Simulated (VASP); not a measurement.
# NaCuCl2 (CuAu-ordered zincblende type (invented)) (P-4m2) in VASP: single point with PBEsol

Aim: the single point of NaCuCl2 (CuAu-ordered zincblende type (invented)) with PBEsol.

All numbers are computed with VASP 6.6.1; they aren't measurements. Logs are shortened: lines on timing, memory, paths and dates and some standing lists are left out, and cuts for length are marked.

## Step 1: The cell of the first run

It takes space group P-4m2 (No. 115, tetragonal). The conventional cell has a = 3.994 Å, b = 3.994 Å, c = 5.788 Å, α = 90.00°, β = 90.00°, γ = 90.00°. Within 3.5 Å of Na (site symmetry -4m2) lie 4 Cl at 2.64 Å. Within 3.1 Å of Cu (site symmetry -4m2) lie 4 Cl at 2.31 Å. Cl (site symmetry 2mm) has 2 Cu at 2.31 Å and 2 Na at 2.64 Å within 3.1 Å.

## Step 2: Single point, PBEsol

Contents of INCAR:

```
SYSTEM = NaCuCl2
PREC = Accurate ; ENCUT = 520
EDIFF = 1E-7 ; ISMEAR = -1
SIGMA = 0.05 ; LREAL = .False.
LASPH = .True. ; NELM = 100
ALGO = Normal ; ISIF = 2
LWAVE = .False. ; LCHARG = .False.
GGA = PS ; NBANDS = 24
NELECT = 31.96
```

Contents of KPOINTS:

```
Automatic mesh
0
Gamma
  8 8 6
  0 0 0
```

Contents of POSCAR:

```
NaCuCl2
1.0
    3.9943987053      0.0000000000      0.0000000000
    0.0000000000      3.9943987053      0.0000000000
    0.0000000000      0.0000000000      5.7884536480
Na Cu Cl
1 1 2
Direct
    0.0000000000      0.0000000000      0.0000000000
    0.5000000000      0.5000000000      0.5000000000
    0.0000000000      0.5000000000      0.2978365593
    0.5000000000      0.0000000000      0.7021634407
```

Potentials or basis: VASP PAW PBE potentials, release 64 (Na_pv, Cu, Cl).

The run is started by

```sh
$ cat potpaw_PBE.64/Na_pv/POTCAR potpaw_PBE.64/Cu/POTCAR potpaw_PBE.64/Cl/POTCAR > POTCAR
$ mpirun -np 1 vasp_std > vasp.out
```

OUTCAR:

```text
SYSTEM = NaCuCl2
   PREC = Accurate
   ENCUT = 520
   EDIFF = 1E-7
   ISMEAR = -1
   LREAL = .False.
   LASPH = .True.
   NELM = 100
   ISIF = 2
   GGA = PS
   NELECT = 31.96

 ion  position               nearest neighbor table
   1  0.000  0.000  0.000-   3 2.64   4 2.64   3 2.64   4 2.64
   2  0.500  0.500  0.500-   3 2.31   4 2.31   4 2.31   3 2.31
   3  0.000  0.500  0.298-   2 2.31   2 2.31   1 2.64   1 2.64
   4  0.500  0.000  0.702-   2 2.31   2 2.31   1 2.64   1 2.64

  LATTYP: Found a simple tetragonal cell.
 ALAT       =     3.9943987053
 C/A-ratio  =     1.4491426808

  Lattice vectors:

 A1 = (   3.9943987053,   0.0000000000,   0.0000000000)
 A2 = (   0.0000000000,   3.9943987053,   0.0000000000)
 A3 = (   0.0000000000,   0.0000000000,   5.7884536480)

Analysis of symmetry for initial positions (statically):
=====================================================================
 Subroutine PRICEL returns:
 Original cell was already a primitive cell.

 Routine SETGRP: Setting up the symmetry group for a
 simple tetragonal supercell.

 Subroutine GETGRP returns: Found  8 space group operations
 (whereof  8 operations were pure point group operations)
 out of a pool of 16 trial point group operations.

The static configuration has the point symmetry D_2d.

Analysis of symmetry for dynamics (positions and initial velocities):
=====================================================================
 Subroutine PRICEL returns:
 Original cell was already a primitive cell.

 Routine SETGRP: Setting up the symmetry group for a
 simple tetragonal supercell.

 Subroutine GETGRP returns: Found  8 space group operations
 (whereof  8 operations were pure point group operations)
 out of a pool of 16 trial point group operations.

The dynamic configuration has the point symmetry D_2d.

 Subroutine INISYM returns: Found  8 space group operations
 (whereof  8 operations are pure point group operations),
 and found     1 'primitive' translations

----------------------------------------------------------------------------------------

                                     Primitive cell

  volume of cell :      92.3561

  direct lattice vectors                    reciprocal lattice vectors
     3.994398705  0.000000000  0.000000000     0.250350572  0.000000000  0.000000000
     0.000000000  3.994398705  0.000000000     0.000000000  0.250350572  0.000000000
     0.000000000  0.000000000  5.788453648     0.000000000  0.000000000  0.172757711

  length of vectors
     3.994398705  3.994398705  5.788453648     0.250350572  0.250350572  0.172757711

  position of ions in fractional coordinates (direct lattice)
     0.000000000  0.000000000  0.000000000
     0.500000000  0.500000000  0.500000000
     0.000000000  0.500000000  0.297836559
     0.500000000  0.000000000  0.702163441

  ion indices of the primitive-cell ions
   primitive index   ion index
                 1           1
                 2           2
                 3           3
                 4           4

----------------------------------------------------------------------------------------

 KPOINTS: Automatic mesh

Automatic generation of k-mesh.
 Grid dimensions read from file:
 generate k-points for:    8    8    6

 Generating k-lattice:

  Cartesian coordinates                     Fractional coordinates (reciprocal lattice)
     0.031293821  0.000000000  0.000000000     0.125000000  0.000000000  0.000000000
     0.000000000  0.031293821  0.000000000     0.000000000  0.125000000  0.000000000
     0.000000000  0.000000000  0.028792952     0.000000000  0.000000000  0.166666667

  Length of vectors
     0.031293821  0.031293821  0.028792952

  Shift w.r.t. Gamma in fractional coordinates (k-lattice)
     0.000000000  0.000000000  0.000000000

 Subroutine IBZKPT returns following result:
 ===========================================

 Found     60 irreducible k-points:

 Following reciprocal coordinates:
            Coordinates               Weight
  0.000000  0.000000  0.000000      1.000000
  0.125000  0.000000  0.000000      4.000000
  0.250000  0.000000  0.000000      4.000000
  0.375000  0.000000  0.000000      4.000000
  0.500000  0.000000  0.000000      2.000000
  0.125000  0.125000  0.000000      4.000000
[... 16 lines left out ...]
  0.375000  0.125000  0.166667     16.000000
  0.500000  0.125000  0.166667      8.000000
 [... further k-points ...]
   k-points           NKPTS =     60   k-points in BZ     NKDIM =     60   number of bands    NBANDS=     24
   number of dos      NEDOS =    301   number of ions     NIONS =      4
   total plane-waves  NPLWV =  43200
   dimension x,y,z NGX =    30 NGY =   30 NGZ =   48
   dimension x,y,z NGXF=    60 NGYF=   60 NGZF=   96
   ions per type =               1   1   2
   NGX,Y,Z   is equivalent  to a cutoff of  12.49, 12.49, 13.79 a.u.
   NGXF,Y,Z  is equivalent  to a cutoff of  24.97, 24.97, 27.57 a.u.
 SYSTEM =  NaCuCl2
   PREC   = accura    normal or accurate (medium, high low for compatibility)
   ISTART =      0    job   : 0-new  1-cont  2-samecut
   ICHARG =      2    charge: 1-file 2-atom 10-const
   ISPIN  =      1    spin polarized calculation?
   LNONCOLLINEAR =      F non collinear calculations
   LSORBIT =      F    spin-orbit coupling
   LASPH  =      T    aspherical Exc in radial PAW
   ENCUT  =  520.0 eV  38.22 Ry    6.18 a.u.   7.43  7.43 10.76*2*pi/ulx,y,z
   NELM   =    100;   NELMIN=  2; NELMDL= -5     # of ELM steps
   EDIFF  = 0.1E-06   stopping-criterion for ELM
   LREAL  =      F    real-space projection
   EDIFFG = 0.1E-05   stopping-criterion for IOM
   NSW    =      0    number of steps for IOM
   IBRION =     -1    ionic relax: 0-MD 1-quasi-New 2-CG
   NFREE  =      0    steps in history (QN), initial steepest desc. (CG)
   ISIF   =      2    stress and relaxation
   ISYM   =      2    0-nonsym 1-usesym 2-fastsym
   POTIM  = 0.5000    time-step for ionic-motion
   TEBEG  =    0.0;   TEEND  =   0.0 temperature during run
   PSTRESS=    0.0 pullay stress
   NELECT =      31.9600    total number of electrons
   NUPDOWN=      -1.0000    fix difference up-down
   EMIN   =  10.00;   EMAX   =-10.00  energy-range for DOS
   EFERMI =   0.00;   METHOD = LEGACY
   ISMEAR =    -1;   SIGMA  =   0.05  broadening in eV -4-tet -1-fermi 0-gaus
   EFERMI_NEDOS =   21; number of points for ismear=-14 and -15
   IALGO  =     38    algorithm
   IMIX   =      4    mixing-type and parameters
     AMIX     =   0.40;   BMIX     =  1.00
     AMIX_MAG =   1.60;   BMIX_MAG =  1.00
  volume/ion in A,a.u.               =      23.09       155.81
  Fermi-wavevector in a.u.,A,eV,Ry     =   1.149358  2.171972 17.973618  1.321024
  Thomas-Fermi vector in A             =   2.286028
   LORBIT       =      0    0 simple, 1 ext, 2 COOP (PROOUT), +10 PAW based schemes
   GGA     = PS    functional components
   LHFCALC =     F    Hartree Fock is set to
   AEXX    =    0.0000 exact exchange contribution
   IVDW    =     0    specifies the selected vdW correction
   LEPSILON=     F    determine dielectric tensor
   LRPA    =     F    only Hartree local field effects (RPA)
 non-spin polarized calculation
  energy-cutoff  :      520.00
  volume of cell :       92.36
 maximum number of plane-waves:      2518
 NGX is ok and might be reduce to    30
   NGX = 15   NGY = 15   NGZ = 21

 number of electron      31.9600004 magnetization

 Free energy of the ion-electron system (eV)
  ---------------------------------------------------
  ext. energy  EPLUGINS =         0.00000000
  ---------------------------------------------------
  free energy    TOTEN  =       -13.88978954 eV

  energy without entropy =      -13.88134602  energy(sigma->0) =      -13.88556778

 E-fermi :   2.0355     XC(G=0):  -8.3689

 val. band max:        1.9536287743   @ k =   0.0000   0.0000   0.0000
 cond. band min:       3.4632019100   @ k =   0.0000   0.0000   0.0000
 fundamental gap:      1.5095731357
 Fermi energy:         2.0354742703

 k-point     1 :       0.0000    0.0000    0.0000
  band No.  band energies     occupation
      1     -21.4000      2.00000
      2     -21.4000      2.00000
      3     -21.3816      2.00000
      4     -13.8884      2.00000
      5     -13.3638      2.00000
      6      -3.0768      2.00000
[... 16 lines left out ...]
     23      10.0510      0.00000
     24      13.2748      0.00000

 k-point     2 :       0.1250    0.0000    0.0000
  band No.  band energies     occupation
      1     -21.4026      2.00000
      2     -21.3999      2.00000
      3     -21.3808      2.00000
      4     -13.8541      2.00000
      5     -13.3672      2.00000
      6      -3.0531      2.00000
[... 16 lines left out ...]
     23      10.1610      0.00000
     24      12.4468      0.00000

 k-point     3 :       0.2500    0.0000    0.0000
  band No.  band energies     occupation
      1     -21.4086      2.00000
      2     -21.3996      2.00000
      3     -21.3792      2.00000
      4     -13.7618      2.00000
      5     -13.3843      2.00000
      6      -3.1649      2.00000
[... 16 lines left out ...]
     23      10.3817      0.00000
     24      11.7819      0.00000

 k-point     4 :       0.3750    0.0000    0.0000
  band No.  band energies     occupation
      1     -21.4143      2.00000
      2     -21.3993      2.00000
      3     -21.3777      2.00000
      4     -13.6398      2.00000
      5     -13.4298      2.00000
      6      -3.4240      2.00000
[... 16 lines left out ...]
     23      10.3697      0.00000
     24      11.4476      0.00000

 k-point     5 :       0.5000    0.0000    0.0000
  band No.  band energies     occupation
      1     -21.4166      2.00000
      2     -21.3991      2.00000
      3     -21.3772      2.00000
      4     -13.5420      2.00000
      5     -13.4955      2.00000
      6      -3.5373      2.00000
[... 16 lines left out ...]
     23      10.2335      0.00000
     24      11.2532      0.00000

 k-point     6 :       0.1250    0.1250    0.0000
  band No.  band energies     occupation
      1     -21.4025      2.00000
      2     -21.4024      2.00000
      3     -21.3800      2.00000
      4     -13.8211      2.00000
      5     -13.3693      2.00000
      6      -3.0477      2.00000
[... 16 lines left out ...]
     23      10.3429      0.00000
     24      11.7488      0.00000
[... 379 lines left out ...]
 k-point    21 :       0.1250    0.1250    0.1667
  band No.  band energies     occupation
      1     -21.4025      2.00000
      2     -21.4024      2.00000
      3     -21.3801      2.00000
      4     -13.8055      2.00000
      5     -13.3857      2.00000
      6      -3.0361      2.00000
[... 16 lines left out ...]
     23      10.3819      0.00000
     24      11.4267      0.00000

 k-point    22 :       0.2500    0.1250    0.1667
  band No.  band energies     occupation
      1     -21.4084      2.00000
      2     -21.4021      2.00000
      3     -21.3785      2.00000
      4     -13.7201      2.00000
      5     -13.3946      2.00000
      6      -3.2173      2.00000
[... 16 lines left out ...]
     23      10.3904      0.00000
     24      11.2026      0.00000

 k-point    23 :       0.3750    0.1250    0.1667
  band No.  band energies     occupation
      1     -21.4141      2.00000
      2     -21.4018      2.00000
      3     -21.3770      2.00000
      4     -13.6090      2.00000
      5     -13.4279      2.00000
      6      -3.4832      2.00000
[... 16 lines left out ...]
     23      10.2702      0.00000
     24      11.2675      0.00000

 k-point    24 :       0.5000    0.1250    0.1667
  band No.  band energies     occupation
      1     -21.4164      2.00000
      2     -21.4016      2.00000
      3     -21.3765      2.00000
      4     -13.5222      2.00000
      5     -13.4819      2.00000
      6      -3.5952      2.00000
[... 16 lines left out ...]
     23      10.1002      0.00000
     24      11.2818      0.00000

 [... further k-points ...]

------------------------ aborting loop because EDIFF is reached ----------------------------------------

  FORCE on cell =-STRESS in cart. coord.  units (eV):
  Direction    XX          YY          ZZ          XY          YZ          ZX
  --------------------------------------------------------------------------------------
  -------------------------------------------------------------------------------------
  Total       -0.2251462     -0.2251462     -0.1820298      0.0000000      0.0000000      0.0000000
  in kB       -3.9057987     -3.9057987     -3.1578215      0.0000000      0.0000000      0.0000000
  external PRESSURE =      -3.6564730 kB  Pullay stress =       0.0000000 kB

 VOLUME and BASIS-vectors are now :
 -----------------------------------------------------------------------------
  energy-cutoff  :      520.00
  volume of cell :       92.36
      direct lattice vectors                 reciprocal lattice vectors
     3.994398705  0.000000000  0.000000000     0.250350572  0.000000000  0.000000000
     0.000000000  3.994398705  0.000000000     0.000000000  0.250350572  0.000000000
     0.000000000  0.000000000  5.788453648     0.000000000  0.000000000  0.172757711

 POSITION                                       TOTAL-FORCE (eV/Angst)
 -----------------------------------------------------------------------------------
      0.00000      0.00000      0.00000        -0.000000     -0.000000      0.000000
      1.99720      1.99720      2.89423        -0.000000      0.000000      0.000000
      0.00000      1.99720      1.72401        -0.000000      0.000000      0.014983
      1.99720      0.00000      4.06444         0.000000      0.000000     -0.014983
 -----------------------------------------------------------------------------------
    total drift:                                0.000000      0.000000      0.000000

  FREE ENERGIE OF THE ION-ELECTRON SYSTEM (eV)
  ---------------------------------------------------
  free  energy   TOTEN  =       -13.8897895436 eV

  energy  without entropy=      -13.8813460169  energy(sigma->0) =      -13.88556778
```

Wall time 83 s (1 thread of Intel Xeon Platinum 8559C (Emerald Rapids), shared host); peak memory 0.27 GiB.

What came out:

- Free energy: -13.8898 eV
- Largest force: 0.015 eV/Å

Forces on the atoms (eV/Å):
```
Na   0.000  0.000  0.000
Cu   0.000  0.000  0.000
Cl   0.000  0.000  0.015
Cl   0.000  0.000 -0.015
```

Caveat: the cell carries a net charge on a neutralising background, which shifts energy and pressure; the cell is charged against a uniform background, so pressure and absolute levels hang on convention; the PAW data sets were made with another functional, which shifts forces and pressure a little.
